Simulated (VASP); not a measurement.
## BaTiO3: accuracy against cost in the smearing and PAW data sets

A convergence test on BaTiO3: the smearing and PAW data sets. The series runs use r2SCAN. The smearing tried: ISMEAR = 0, SIGMA = 0.01; ISMEAR = 0, SIGMA = 0.05; ISMEAR = 0, SIGMA = 0.1; ISMEAR = 0, SIGMA = 0.2; ISMEAR = 0, SIGMA = 0.5; ISMEAR = 1, SIGMA = 0.01; ISMEAR = 1, SIGMA = 0.05; ISMEAR = 1, SIGMA = 0.1; ISMEAR = 1, SIGMA = 0.2; ISMEAR = 1, SIGMA = 0.5; ISMEAR = -5. The PAW data sets tried: minimal 64: Ba_sv Ti O; recommended 64: Ba_sv Ti_sv O; recommended 54: Ba_sv Ti_sv O; materialsproject 64: Ba_sv Ti_pv O; gw 64: Ba_sv_GW Ti_sv_GW O_GW; hard 64: Ba_sv Ti_sv O_h; soft 64: Ba_sv Ti_sv O_s. The start is a cell from a database of measured crystal structures.

Main program and level: VASP 6.6.1; r2SCAN; plane waves and PAW (Ba_sv, Ti_sv, O), in the first sound run; inputs show where later runs differ.

## Step 1: Set-up

Symmetry: Pm-3m, No. 221, cubic system. Conventional cell: a = 4.006 Å, b = 4.006 Å, c = 4.006 Å, α = 90.00°, β = 90.00°, γ = 90.00°. Ba has 12 O at 2.83 Å nearest. Nearest to Ti lie 6 O at 2.00 Å. O has 2 Ti at 2.00 Å and 4 Ba at 2.83 Å nearest. Farther neighbours and most contacts between anions are not listed.

Structure file:

```
Ba Ti O
1.0
     4.00600    0.00000    0.00000
     0.00000    4.00600    0.00000
     0.00000    0.00000    4.00600
Ba Ti O
1 1 3
Direct
  0.50000 0.50000 0.50000
  0.00000 0.00000 0.00000
  0.50000 0.00000 0.00000
  0.00000 0.50000 0.00000
  0.00000 0.00000 0.50000
```

## Step 2: Smearing: ISMEAR = 0, SIGMA = 0.01

With a gap, smearing should do nothing until its tail reaches across the gap. r2SCAN adds the kinetic-energy density, costs more than a GGA and is run with LASPH.

The input, INCAR:

```
SYSTEM = BaTiO3
PREC = Accurate
ENCUT = 520
EDIFF = 1E-06
NELM = 100
ISMEAR = 0
SIGMA = 0.01
LREAL = .FALSE.
ALGO = Normal
METAGGA = R2SCAN
LASPH = .TRUE.
NBANDS = 26
LORBIT = 11
LWAVE = .FALSE.
LCHARG = .FALSE.
KPAR = 4
ISIF = 2
```

The input, POSCAR:

```
BaTiO3
1.0
    4.0060000000      0.0000000000      0.0000000000
    0.0000000000      4.0060000000      0.0000000000
    0.0000000000      0.0000000000      4.0060000000
Ba Ti O
1 1 3
Direct
    0.5000000000      0.5000000000      0.5000000000
    0.0000000000      0.0000000000      0.0000000000
    0.5000000000      0.0000000000      0.0000000000
    0.0000000000      0.5000000000      0.0000000000
    0.0000000000      0.0000000000      0.5000000000
```

The input, KPOINTS:

```
Automatic mesh
0
Gamma
6 6 6
0 0 0
```

PAW data sets: Ba_sv, Ti_sv and O (PBE family, release 64).

Started as:

```
$ mpirun -np 4 vasp_std
```

Output:

```text
[banner, memory and clock lines left out]
running    4 mpi-ranks, on    1 nodes
 distrk:  each k-point on    1 cores,    4 groups
 distr:  one band on    1 cores,    1 groups

 POSCAR found type information on POSCAR BaTiO
 POSCAR found :  3 types and       5 ions
|                                                                             |
|               ----> ADVICE to this user running VASP <----                  |
|                                                                             |
|     You enforced a specific xc type in the INCAR file but a different       |
|     [... a line on the potential file left out ...]
|     I HOPE YOU KNOW WHAT YOU ARE DOING!                                     |
|                                                                             |

 LDA part: xc-table for (None), standard interpolation
 POSCAR, INCAR and KPOINTS ok, starting setup
 FFT: planning ... GRIDC
 FFT: planning ... GRID_SOFT
 FFT: planning ... GRID
 WAVECAR not read
 entering main loop
       N       E                     dE             d eps       ncg     rms          rms(c)
DAV:   1     0.396167773508E+03    0.39617E+03   -0.21163E+04  1040   0.166E+03
DAV:   2    -0.571805907898E+02   -0.45335E+03   -0.43887E+03  1286   0.450E+02
DAV:   3    -0.952764112198E+02   -0.38096E+02   -0.37929E+02  1262   0.138E+02
DAV:   4    -0.972595973412E+02   -0.19832E+01   -0.19802E+01  1624   0.275E+01
DAV:   5    -0.972977951505E+02   -0.38198E-01   -0.38179E-01  1396   0.360E+00    0.226E+01
DAV:   6    -0.735602720722E+02    0.23738E+02   -0.43996E+01  1422   0.727E+01    0.648E+00
DAV:   7    -0.741852764501E+02   -0.62500E+00   -0.43174E+00  1198   0.127E+01    0.476E+00
DAV:   8    -0.742145142673E+02   -0.29238E-01   -0.46493E-01  1366   0.521E+00    0.133E+00
DAV:   9    -0.742369554049E+02   -0.22441E-01   -0.66986E-02  1488   0.176E+00    0.676E-01
DAV:  10    -0.742353762856E+02    0.15791E-02   -0.46850E-02  1300   0.150E+00    0.200E-01
DAV:  11    -0.742349040798E+02    0.47221E-03   -0.41405E-03  1466   0.496E-01    0.123E-01
DAV:  12    -0.742350518077E+02   -0.14773E-03   -0.23261E-03  1458   0.444E-01    0.116E-01
DAV:  13    -0.742348361241E+02    0.21568E-03   -0.11262E-03  1434   0.264E-01    0.249E-02
DAV:  14    -0.742348285893E+02    0.75348E-05   -0.52446E-05  1168   0.561E-02    0.145E-02
DAV:  15    -0.742348266735E+02    0.19157E-05   -0.63646E-06  1102   0.168E-02    0.139E-02
DAV:  16    -0.742348252044E+02    0.14691E-05   -0.14711E-05  1450   0.374E-02    0.368E-03
DAV:  17    -0.742348249503E+02    0.25410E-06   -0.67758E-07   670   0.697E-03
   1 F= -.74234825E+02 E0= -.74234825E+02  d E =-.104309E-66
```

Elapsed: 48 s, on 4 MPI ranks of AMD EPYC 7R43, shared host; peak memory 0.66 GiB; 3.1 min of CPU time.

The logs omit lines about the potential files and the build; timing stands in the text.

From OUTCAR (step 2):

```text
ion  position               nearest neighbor table
   1  0.500  0.500  0.500-   3 2.83   4 2.83   5 2.83   3 2.83   4 2.83   3 2.83   5 2.83   3 2.83
                             4 2.83   5 2.83   4 2.83   5 2.83   2 3.47   2 3.47   2 3.47   2 3.47
   2  0.000  0.000  0.000-   3 2.00   4 2.00   5 2.00   5 2.00   4 2.00   3 2.00   1 3.47   1 3.47
                             1 3.47   1 3.47   1 3.47   1 3.47   1 3.47   1 3.47
   3  0.500  0.000  0.000-   2 2.00   2 2.00   1 2.83   1 2.83   1 2.83   1 2.83
   4  0.000  0.500  0.000-   2 2.00   2 2.00   1 2.83   1 2.83   1 2.83   1 2.83
   5  0.000  0.000  0.500-   2 2.00   2 2.00   1 2.83   1 2.83   1 2.83   1 2.83

  LATTYP: Found a simple cubic cell.
 ALAT       =     4.0060000000

 Subroutine GETGRP returns: Found 48 space group operations
 (whereof 48 operations were pure point group operations)

The static configuration has the point symmetry O_h .

 Found     20 irreducible k-points:

   k-points           NKPTS =     20   k-points in BZ     NKDIM =     20   number of bands    NBANDS=     26

   dimension x,y,z NGX =    30 NGY =   30 NGZ =   30
   dimension x,y,z NGXF=    60 NGYF=   60 NGZF=   60

   ENCUT  =  520.0 eV  38.22 Ry    6.18 a.u.   7.45  7.45  7.45*2*pi/ulx,y,z

   NELECT =      40.0000    total number of electrons

 k-points in reciprocal lattice and weights: Automatic mesh
   0.00000000  0.00000000  0.00000000       0.005
   0.16666667  0.00000000  0.00000000       0.028
   0.33333333  0.00000000  0.00000000       0.028
   0.50000000  0.00000000  0.00000000       0.014
   0.16666667  0.16666667  0.00000000       0.056
   0.33333333  0.16666667  0.00000000       0.111
   0.50000000  0.16666667  0.00000000       0.056
   0.33333333  0.33333333  0.00000000       0.056
   0.50000000  0.33333333  0.00000000       0.056
[...]
0.50000000  0.50000000  0.33333333       0.028
   0.50000000  0.50000000  0.50000000       0.005

 average (electrostatic) potential at core
       1 -37.9876       2 -81.7285       3 -73.3143       4 -73.3143       5 -73.3143

 E-fermi :   3.6326

 k-point     1 :       0.0000    0.0000    0.0000
  band No.  band energies     occupation
    ...
     16       2.3918      2.00000
     17       2.3918      2.00000
     18       3.3532      2.00000
     19       3.3532      2.00000
     20       3.3532      2.00000
     21       5.6394      0.00000
     22       5.6394      0.00000
     23       5.6394      0.00000
     24       7.6606      0.00000
     25       7.6606      0.00000
    ...

 k-point     2 :       0.1667    0.0000    0.0000
  band No.  band energies     occupation
    ...
     16       2.1228      2.00000
     17       2.1653      2.00000
     18       2.7328      2.00000
     19       3.1705      2.00000
     20       3.1705      2.00000
     21       5.6758      0.00000
     22       6.1386      0.00000
     23       6.1386      0.00000
     24       7.6628      0.00000
     25       8.3777      0.00000
    ...

 k-point     3 :       0.3333    0.0000    0.0000
  band No.  band energies     occupation
    ...
     16       1.7855      2.00000
     17       1.7855      2.00000
     18       1.8940      2.00000
     19       2.8872      2.00000
     20       2.8872      2.00000
     21       5.7509      0.00000
     22       6.9697      0.00000
     23       6.9697      0.00000
     24       7.6664      0.00000
     25       9.3903      0.00000
    ...

  Total        0.1312509      0.1312509      0.1312509      0.0000000     -0.0000000      0.0000000
  in kB        3.2709973      3.2709973      3.2709973      0.0000000     -0.0000000      0.0000000
  external PRESSURE =       3.2709973 kB  Pullay stress =       0.0000000 kB

  energy-cutoff  :      520.00
  volume of cell :       64.29
      direct lattice vectors                 reciprocal lattice vectors
     4.006000000  0.000000000  0.000000000     0.249625562  0.000000000  0.000000000
     0.000000000  4.006000000  0.000000000     0.000000000  0.249625562  0.000000000
     0.000000000  0.000000000  4.006000000     0.000000000  0.000000000  0.249625562

 POSITION                                       TOTAL-FORCE (eV/Angst)
 -----------------------------------------------------------------------------------
      2.00300      2.00300      2.00300         0.000000      0.000000      0.000000
      0.00000      0.00000      0.00000         0.000000      0.000000      0.000000
      2.00300      0.00000      0.00000         0.000000      0.000000      0.000000
      0.00000      2.00300      0.00000         0.000000      0.000000      0.000000
      0.00000      0.00000      2.00300         0.000000      0.000000      0.000000
 -----------------------------------------------------------------------------------
    total drift:                               -0.000000     -0.000000      0.000000

  FREE ENERGIE OF THE ION-ELECTRON SYSTEM (eV)
  ---------------------------------------------------
  free  energy   TOTEN  =       -74.2348249503 eV

  energy  without entropy=      -74.2348249503  energy(sigma->0) =      -74.23482495

 total charge
# of ion       s       p       d       tot
------------------------------------------
    1        2.018   5.670   0.304   7.992
    2        2.204   6.267   1.625  10.097
    3        1.567   3.498   0.000   5.065
    4        1.567   3.498   0.000   5.065
    5        1.567   3.498   0.000   5.065
--------------------------------------------------
tot          8.925  22.430   1.929  33.284

[... 3 further parts left out ...]
```

The gap is read on the k-mesh alone, so it is an upper bound where the band edges lie off the mesh. Harder data sets than Ba_sv exist (the GW ones), and pressures, volumes and forces can shift noticeably with them. The PAW data sets were made with PBE, which is usual practice but a small mismatch for other functionals.

This step gave:

```yaml
scf_cycles: 17
electrons: 40
bands: 26
irreducible_k_points: 20
symmetry_operations: 48
free_energy_toten: -74.2348 eV
fermi_energy: 3.633 eV
pressure: 0.3271 GPa
metallic: no
valence_top_at_k: 0.5, 0.5, 0.5
conduction_bottom_at_k: 0, 0, 0
least_direct_gap_at_k: 0, 0, 0
gap_on_the_k_mesh: 2.127 eV
least_direct_gap_on_the_k_mesh: 2.286 eV
```

The series starts at -14.8470 eV an atom and 0.33 GPa, after 17 cycles in 48 s. The entropy term T·S comes to 0.00 meV an atom in size.

## Step 3: Smearing: ISMEAR = 0, SIGMA = 0.05

Changes to INCAR since step 2:

```diff
@@ -6,3 +6,3 @@
 ISMEAR = 0
-SIGMA = 0.01
+SIGMA = 0.05
 LREAL = .FALSE.
```

POSCAR is that of step 2.

KPOINTS is that of step 2.

Started as:

```
$ mpirun -np 4 vasp_std
```

Output:

```text
[banner, memory and clock lines left out]
running    4 mpi-ranks, on    1 nodes
[...]
[... a notice as in an earlier step ...]

 LDA part: xc-table for (None), standard interpolation
 POSCAR, INCAR and KPOINTS ok, starting setup
[...]
entering main loop
       N       E                     dE             d eps       ncg     rms          rms(c)
DAV:   1     0.396165032374E+03    0.39617E+03   -0.21163E+04  1040   0.166E+03
DAV:   2    -0.571805907898E+02   -0.45335E+03   -0.43897E+03  1286   0.450E+02
[... 5 cycles as in an earlier step ...]
DAV:   8    -0.742145142672E+02   -0.29238E-01   -0.46493E-01  1366   0.521E+00    0.133E+00
[... 1 cycle as in an earlier step ...]
DAV:  10    -0.742353762858E+02    0.15791E-02   -0.46850E-02  1300   0.150E+00    0.200E-01
[... 3 cycles as in an earlier step ...]
DAV:  14    -0.742348285892E+02    0.75348E-05   -0.52446E-05  1168   0.561E-02    0.145E-02
DAV:  15    -0.742348266736E+02    0.19156E-05   -0.63646E-06  1102   0.168E-02    0.139E-02
DAV:  16    -0.742348252045E+02    0.14691E-05   -0.14711E-05  1450   0.374E-02    0.368E-03
DAV:  17    -0.742348249503E+02    0.25417E-06   -0.67757E-07   670   0.697E-03
   1 F= -.74234825E+02 E0= -.74234825E+02  d E =-.193384E-19
```

It took 48 s on 4 MPI ranks; peak memory 0.64 GiB; 3.1 min of CPU time.

OUTCAR, selected parts (step 3):

```text
[... 6 parts as in an earlier step ...]

[... 1 further part left out ...]
[key lines of the parts left out:]
E-fermi :   3.8187
```

Against the run before the energy at zero width stays within 0.01 meV an atom and the pressure within 0.01 GPa, after 17 cycles in 48 s. The entropy term T·S comes to 0.00 meV an atom in size.

## Step 4: Smearing: ISMEAR = 0, SIGMA = 0.1

Changes to INCAR since step 3:

```diff
@@ -6,3 +6,3 @@
 ISMEAR = 0
-SIGMA = 0.05
+SIGMA = 0.1
 LREAL = .FALSE.
```

POSCAR is that of step 3.

KPOINTS is that of step 3.

Started as:

```
$ mpirun -np 4 vasp_std
```

Output:

```text
[... set-up lines as in an earlier step ...]
 entering main loop
       N       E                     dE             d eps       ncg     rms          rms(c)
DAV:   1     0.396159736010E+03    0.39616E+03   -0.21163E+04  1040   0.166E+03
DAV:   2    -0.571805914499E+02   -0.45334E+03   -0.43897E+03  1286   0.450E+02
DAV:   3    -0.952764112199E+02   -0.38096E+02   -0.37929E+02  1262   0.138E+02
[... 3 cycles as in an earlier step ...]
DAV:   7    -0.741852764502E+02   -0.62500E+00   -0.43174E+00  1198   0.127E+01    0.476E+00
[... 4 cycles as in an earlier step ...]
DAV:  12    -0.742350518078E+02   -0.14773E-03   -0.23261E-03  1458   0.444E-01    0.116E-01
DAV:  13    -0.742348361242E+02    0.21568E-03   -0.11262E-03  1434   0.264E-01    0.249E-02
DAV:  14    -0.742348285892E+02    0.75350E-05   -0.52446E-05  1168   0.561E-02    0.145E-02
[... 1 cycle as in an earlier step ...]
DAV:  16    -0.742348252045E+02    0.14690E-05   -0.14711E-05  1450   0.374E-02    0.368E-03
DAV:  17    -0.742348249503E+02    0.25416E-06   -0.67757E-07   670   0.697E-03
   1 F= -.74234825E+02 E0= -.74234825E+02  d E =-.115819E-14
```

The job ended after 47 s (4 MPI ranks; peak memory 0.65 GiB; 3 min of CPU time).

From OUTCAR (step 4):

```text
  Total        0.1312509      0.1312509      0.1312509     -0.0000000     -0.0000000     -0.0000000
  in kB        3.2709970      3.2709970      3.2709970     -0.0000000     -0.0000000     -0.0000000
  external PRESSURE =       3.2709970 kB  Pullay stress =       0.0000000 kB

 POSITION                                       TOTAL-FORCE (eV/Angst)
 -----------------------------------------------------------------------------------
      2.00300      2.00300      2.00300         0.000000      0.000000      0.000000
      0.00000      0.00000      0.00000         0.000000      0.000000      0.000000
      2.00300      0.00000      0.00000         0.000000      0.000000      0.000000
      0.00000      2.00300      0.00000         0.000000      0.000000      0.000000
      0.00000      0.00000      2.00300         0.000000      0.000000      0.000000
 -----------------------------------------------------------------------------------
    total drift:                                0.000000     -0.000000      0.000000

[... 4 parts as in an earlier step ...]

[... 1 further part left out ...]
[key lines of the parts left out:]
E-fermi :   4.0358
```

Against the run before the energy at zero width stays within 0.01 meV an atom and the pressure within 0.01 GPa, after 17 cycles in 47 s. The entropy term T·S comes to 0.00 meV an atom in size.

## Step 5: Smearing: ISMEAR = 0, SIGMA = 0.2

Changes to INCAR since step 4:

```diff
@@ -6,3 +6,3 @@
 ISMEAR = 0
-SIGMA = 0.1
+SIGMA = 0.2
 LREAL = .FALSE.
```

POSCAR is that of step 4.

KPOINTS is that of step 4.

Started as:

```
$ mpirun -np 4 vasp_std
```

Output:

```text
[... set-up lines as in an earlier step ...]
 entering main loop
       N       E                     dE             d eps       ncg     rms          rms(c)
DAV:   1     0.396142775432E+03    0.39614E+03   -0.21163E+04  1040   0.166E+03
DAV:   2    -0.571807381081E+02   -0.45332E+03   -0.43885E+03  1286   0.450E+02
DAV:   3    -0.952764112198E+02   -0.38096E+02   -0.37920E+02  1262   0.138E+02
[... 2 cycles as in an earlier step ...]
DAV:   6    -0.735602720725E+02    0.23738E+02   -0.43996E+01  1422   0.727E+01    0.648E+00
[... 2 cycles as in an earlier step ...]
DAV:   9    -0.742369554051E+02   -0.22441E-01   -0.66986E-02  1488   0.176E+00    0.676E-01
DAV:  10    -0.742353762857E+02    0.15791E-02   -0.46850E-02  1300   0.150E+00    0.200E-01
[... 4 cycles as in an earlier step ...]
DAV:  15    -0.742348266735E+02    0.19158E-05   -0.63646E-06  1102   0.168E-02    0.139E-02
[... 1 cycle as in an earlier step ...]
DAV:  17    -0.742348249503E+02    0.25420E-06   -0.67757E-07   670   0.697E-03
   1 F= -.74234825E+02 E0= -.74234825E+02  d E =-.445333E-13
```

It took 46 s on 4 MPI ranks; peak memory 0.66 GiB.

From OUTCAR (step 5):

```text
  Total        0.1312510      0.1312510      0.1312510      0.0000000     -0.0000000      0.0000000
  in kB        3.2709982      3.2709982      3.2709982      0.0000000     -0.0000000      0.0000000
  external PRESSURE =       3.2709982 kB  Pullay stress =       0.0000000 kB

[... 5 parts as in an earlier step ...]

[... 1 further part left out ...]
[key lines of the parts left out:]
E-fermi :   4.5087
```

Against the run before the energy at zero width stays within 0.01 meV an atom and the pressure within 0.01 GPa, after 17 cycles in 46 s. The entropy term T·S comes to 0.00 meV an atom in size.

## Step 6: Smearing: ISMEAR = 0, SIGMA = 0.5

Changes to INCAR since step 5:

```diff
@@ -6,3 +6,3 @@
 ISMEAR = 0
-SIGMA = 0.2
+SIGMA = 0.5
 LREAL = .FALSE.
```

POSCAR is that of step 5.

KPOINTS is that of step 5.

Started as:

```
$ mpirun -np 4 vasp_std
```

Output:

```text
[... set-up lines as in an earlier step ...]
 entering main loop
       N       E                     dE             d eps       ncg     rms          rms(c)
DAV:   1     0.396064084033E+03    0.39606E+03   -0.21163E+04  1040   0.166E+03
DAV:   2    -0.571834051074E+02   -0.45325E+03   -0.43870E+03  1286   0.450E+02
DAV:   3    -0.952764112199E+02   -0.38093E+02   -0.37884E+02  1262   0.138E+02
DAV:   4    -0.972595973413E+02   -0.19832E+01   -0.19802E+01  1624   0.275E+01
[...]
DAV:  15    -0.742348578146E+02    0.16656E-05   -0.62827E-06  1136   0.171E-02    0.119E-02
DAV:  16    -0.742348568994E+02    0.91524E-06   -0.11829E-05  1402   0.339E-02    0.322E-03
DAV:  17    -0.742348566374E+02    0.26196E-06   -0.56356E-07   628   0.651E-03
   1 F= -.74234857E+02 E0= -.74234647E+02  d E =-.418562E-03
```

It took 46 s on 4 MPI ranks; peak memory 0.64 GiB.

OUTCAR, selected parts (step 6):

```text
  Total        0.1329238      0.1329238      0.1329238      0.0000000      0.0000000      0.0000000
  in kB        3.3126876      3.3126876      3.3126876      0.0000000      0.0000000      0.0000000
  external PRESSURE =       3.3126876 kB  Pullay stress =       0.0000000 kB

  FREE ENERGIE OF THE ION-ELECTRON SYSTEM (eV)
  ---------------------------------------------------
  free  energy   TOTEN  =       -74.2348566374 eV

  energy  without entropy=      -74.2344380752  energy(sigma->0) =      -74.23464736

[... 3 parts as in an earlier step ...]

[... 1 further part left out ...]
[key lines of the parts left out:]
E-fermi :   4.6080
```

Against the run before the energy at zero width moves by +0.04 meV an atom while the pressure stays within 0.01 GPa, after 17 cycles in 46 s. The entropy term T·S comes to 0.08 meV an atom in size.

## Step 7: Smearing: ISMEAR = 1, SIGMA = 0.01

Changes to INCAR since step 6:

```diff
@@ -5,4 +5,4 @@
 NELM = 100
-ISMEAR = 0
-SIGMA = 0.5
+ISMEAR = 1
+SIGMA = 0.01
 LREAL = .FALSE.
```

POSCAR is that of step 6.

KPOINTS is that of step 6.

Started as:

```
$ mpirun -np 4 vasp_std
```

Output:

```text
[... set-up lines as in an earlier step ...]
 entering main loop
       N       E                     dE             d eps       ncg     rms          rms(c)
DAV:   1     0.396168076561E+03    0.39617E+03   -0.21163E+04  1040   0.166E+03
DAV:   2    -0.571805881050E+02   -0.45335E+03   -0.43887E+03  1286   0.450E+02
[... 15 cycles as in an earlier step ...]
   1 F= -.74234825E+02 E0= -.74234825E+02  d E =0.150493E-64
```

Wall time 46 s (4 MPI ranks); peak memory 0.66 GiB.

From OUTCAR (step 7):

```text
[... 6 parts as in an earlier step ...]

[... 1 further part left out ...]
[key lines of the parts left out:]
E-fermi :   3.6326
```

Methfessel-Paxton smearing is not meant for a cell with a gap.

Against the first of the series the energy at zero width stays within 0.01 meV an atom and the pressure within 0.01 GPa, after 17 cycles in 46 s. The entropy term T·S comes to 0.00 meV an atom in size.

(Continued in part 2 of 3.)

[Lines on the potential files, build, host, timing and source positions are cut from VASP's logs without a mark.]

[Logs are printed without paths, hosts, clocks, repeated set-up lines and the standing remarks that a program may print on its own settings, such as how far it seeks lower states.]

[Hosts, paths, dates, database ids (printed as entryN), source tags and the programs' standing remarks are cut or masked in the printed files.]

[A measured line is paired with the nearest computed mode of its activity, which favours agreement.]

[In band tables of VASP the shares of atoms and orbitals are scaled to a sum of 1 inside the atoms' spheres.]
